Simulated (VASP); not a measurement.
Given:

```xyz
2
Lattice="0.0000 2.2911 2.2911 2.2911 0.0000 2.2911 2.2911 2.2911 0.0000" Properties=species:S:1:pos:R:3 pbc="T T T"
Zr     0.0000     0.0000     0.0000
N      2.2911     2.2911     2.2911
```

Calculation: SCAN meta-GGA, VASP's PBE PAW potentials (set 64) (plane waves; VASP 6.6.1). Numerical set-up: 520 eV cut-off, 15×15×15 Γ-centred mesh, tetrahedra with Blöchl corrections, potentials Zr_sv N.

Problem. Estimate the energy per atom (σ→0), band gap (over mesh and band path) with the smallest direct gap where there is one.

Solution. 
The band gap (over mesh and band path) is none (metal, semimetal or under 0.01 eV) and the energy per atom (σ→0) is -21.989 eV/atom.

The absolute energy has meaning only against runs of the same code, potentials and settings.

The compound is ZrN in the rock salt structure. It was relaxed first. The electron count is odd and the run is not spin-polarised, which forces a metal.
